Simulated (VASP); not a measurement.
**NaTaO₃ (space group Pm-3m): computed properties**

All values below come from r2SCAN meta-GGA, VASP's PBE PAW potentials (set 64) (plane waves; VASP).

```yaml
space_group: Pm-3m (221)
cell: a = 3.9479 Å, b = 3.9479 Å, c = 3.9479 Å, α = 90.00°, β = 90.00°, γ = 90.00°
volume_per_atom: 12.31 Å³/atom
band gap (over mesh and band path): 2.76 eV
smallest direct gap (over mesh and band path): 3.54 eV
band_edge_character_without_spin_orbit_coupling: indirect, R to Γ
band_gap_with_spin_orbit_coupling: 2.58 eV
density: 6.80 g/cm³
mean ε∞ (independent particles): 4.62
```

```yaml
crystal:
  lattice:
    - [3.94786, 0.00000, 0.00000]
    - [0.00000, 3.94786, 0.00000]
    - [0.00000, 0.00000, 3.94786]
  atoms:
    - { symbol: Na, position: [0.00000, 0.00000, 0.00000] }
    - { symbol: Ta, position: [0.50000, 0.50000, 0.50000] }
    - { symbol: O, position: [0.50000, 0.00000, 0.50000] }
    - { symbol: O, position: [0.00000, 0.50000, 0.50000] }
    - { symbol: O, position: [0.50000, 0.50000, 0.00000] }
```

Unless said otherwise, spin-orbit coupling is left out, though it shifts the bands of the heavy elements here.

The structure comes from a computed database's NaTaO3 entry (Pm-3m); how it stands against other phases isn't given here. The cell was not relaxed at this level.
